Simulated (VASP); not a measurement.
All values below come from LDA (Ceperley-Alder, Perdew-Zunger), VASP's LDA PAW potentials (set 64) (plane waves; VASP).

VASP input:

POSCAR:
```
GaP
1
    0.0000000000     2.5587382697     2.5587382697
    2.5587382697     0.0000000000     2.5587382697
    2.5587382697     2.5587382697     0.0000000000
Ga P
1 1
Direct
  0.0000000000   0.0000000000   0.0000000000
  0.2500000000   0.2500000000   0.2500000000
```

KPOINTS:
```
kpoints
0
Gamma
  9 9 9
```

### INCAR
```
ALGO=Normal
EDIFF=1E-6
EDIFFG=-0.02
ENCUT=500
IBRION=2
ISIF=3
ISMEAR=0
LASPH=.TRUE.
LCHARG=.FALSE.
LMAXMIX=4
LREAL=.FALSE.
LWAVE=.FALSE.
NELM=100
NSW=40
PREC=Accurate
PSTRESS=300
SIGMA=0.05
SYSTEM=GaP
```

POTCAR, in this order: Ga_d P (LDA.64 set). Program: vasp_std.

Energy and stress use the plane-wave basis of the starting cell.

Problem. Estimate the energy per atom (σ→0), volume per atom.

Solution. 
energy per atom (σ→0): -4.936 eV/atom
volume per atom: 15.88 Å^3/atom

**OSZICAR**
```
...
       N       E                     dE             d eps       ncg     rms          rms(c)
DAV:   1    -0.987187078195E+01    0.96465E-02   -0.56162E-03  1230   0.188E+00    0.130E-01
DAV:   2    -0.987150434182E+01    0.36644E-03   -0.65101E-04  1175   0.808E-01    0.564E-02
DAV:   3    -0.987141704345E+01    0.87298E-04   -0.78217E-05  1220   0.237E-01    0.148E-02
DAV:   4    -0.987140739371E+01    0.96497E-05   -0.11124E-05  1173   0.512E-02    0.495E-03
DAV:   5    -0.987140634339E+01    0.10503E-05   -0.37477E-07   460   0.104E-02    0.196E-03
DAV:   6    -0.987140627094E+01    0.72449E-07   -0.18278E-07   455   0.631E-03
   4 F= -.39238494E+01 E0= -.39238494E+01  d E =-.564229E-01
```

The compound is GaP in the zinc blende structure. This run relaxes it under an external pressure of 30 GPa, where zinc blende is no longer the stable phase: real GaP has by then transformed to a denser, metallic structure. Symmetry was kept, so distortions that lower it aren't found.
